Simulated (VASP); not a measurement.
Calculation: PBE GGA with D4 dispersion, VASP's PBE PAW potentials (set 64) (plane waves; VASP).

Input for VASP

### POSCAR
```
VN
1.0
  0.0000000000   2.0700000000   2.0700000000
  2.0700000000   0.0000000000   2.0700000000
  2.0700000000   2.0700000000   0.0000000000
V N
1 1
Cart
  0.0000000000   0.0000000000   0.0000000000
  2.0700000000   2.0700000000   2.0700000000
```

KPOINTS:
```
Automatic mesh
0
Gamma
14 14 14
0 0 0
```

**INCAR**
```
ALGO  =  Normal
EDIFF  =  1E-6
EDIFFG  =  -0.01
ENCUT  =  520
GGA  =  PE
IBRION  =  2
ISIF  =  3
ISMEAR  =  1
IVDW  =  13
LASPH  =  .TRUE.
LCHARG  =  .FALSE.
LMAXMIX  =  4
LREAL  =  .FALSE.
LWAVE  =  .FALSE.
NELM  =  100
NSW  =  60
PREC  =  Accurate
SIGMA  =  0.1
SYSTEM  =  VN
```

POTCAR, in this order: V_sv N (PBE.64 set). Program: vasp_std.

Energy and stress use the plane-wave basis of the starting cell.

**Question.** Estimate the energy per atom (σ→0), dispersion energy, volume per atom, band gap (on the k-mesh).

**Answer.** 
The energy per atom (σ→0) comes out as -10.025 eV/atom and the dispersion energy comes out as -0.763 eV. The band gap (on the k-mesh) is none (metal, semimetal or under 0.01 eV) and the volume per atom is 8.52 Å³/atom.

OSZICAR:
```
...
   3 F= -.20050050E+02 E0= -.20050123E+02  d E =-.262109E-01
       N       E                     dE             d eps       ncg     rms          rms(c)
DAV:   1    -0.192873849211E+02    0.68379E-03   -0.51328E-03  2709   0.115E+00    0.192E-01
DAV:   2    -0.192872263559E+02    0.15857E-03   -0.10972E-03  2709   0.531E-01    0.610E-02
DAV:   3    -0.192871635428E+02    0.62813E-04   -0.20049E-04  3077   0.180E-01    0.287E-02
DAV:   4    -0.192871571470E+02    0.63958E-05   -0.33872E-05  2924   0.779E-02    0.116E-02
DAV:   5    -0.192871573885E+02   -0.24156E-06   -0.18841E-06  1834   0.173E-02
   4 F= -.20050074E+02 E0= -.20050148E+02  d E =-.262346E-01
```

The compound is VN in the rock salt structure, which distorts at low temperature. This run relaxes it. Symmetry was kept, so distortions that lower it aren't found. The run is not spin-polarised, so no magnetic state was tried. VASP warned that the highest band is occupied, so more bands are needed.
